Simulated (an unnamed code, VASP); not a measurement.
One calculation of B2SbAs, two programs

```xyz
4
Lattice="1.7774 1.0262 5.8121 -1.7774 1.0262 5.8121 0.0000 -2.0524 5.8121" Properties=species:S:1:pos:R:3 pbc="T T T"
As    0.0000    0.0000    0.0231
Sb    0.0000    0.0000    8.7052
B     0.0000    0.0000   10.9847
B     0.0000    0.0000    2.0822
```

Alike in both runs: task single point; functional HSE06; k mesh 4 × 4 × 4; no spin polarisation.

|  | VASP | unnamed code |
| --- | --- | --- |
| version | VASP 6.6.1 | unnamed code |
| potentials or method | VASP PAW PBE potentials, release 64 (As, Sb, B) | plane waves, PAW |
| plane-wave cutoff (eV) | 520 | 420 |
| occupations | gaussian, width 0.01 eV | fixed |
| valence electrons in the cell | 16 | 36 |

VASP gave:

* gap on the k mesh at the Fermi level (eV): 1.41
* pressure (GPa): -1.6
* largest component of the traceless stress (GPa): 0.97
* rms of the force components (eV/Å): 0.024

Q: Which values does the unnamed code return?

A: gap on the k mesh at the Fermi level (eV): 1.39; pressure (GPa): -1.2; largest component of the traceless stress (GPa): 0.95; rms of the force components (eV/Å): 0.020.

Atom by atom the forces differ by 0.007 eV/Å (rms over components). The two sets of potentials don't hold the same shells in valence. The unnamed code warned: «stress_exchange_threshold_loose».

Caveats: the k mesh is coarse (spacing up to 0.52 Å⁻¹), so the values aren't converged, least of all with exact exchange; the PAW data sets were made with another functional, which shifts forces and pressure a little (VASP); spin-orbit coupling is left out, which moves the levels of the heavy elements. A k mesh can miss the band edges.

Run times:

- unnamed code: 31 s of wall time on 4 threads of an Intel Xeon Platinum 8488C (Sapphire Rapids), started by `dft run input.yaml --threads 4 --pin off --max-ram 5529MiB --backend cpu --events-out ev --progress --plain --runs-dir out`.

Each run was timed once on a host shared with other jobs, which can slow it. A run may also have computed things that aren't shown. The unnamed code was a development build. These times show the scale of the cost.
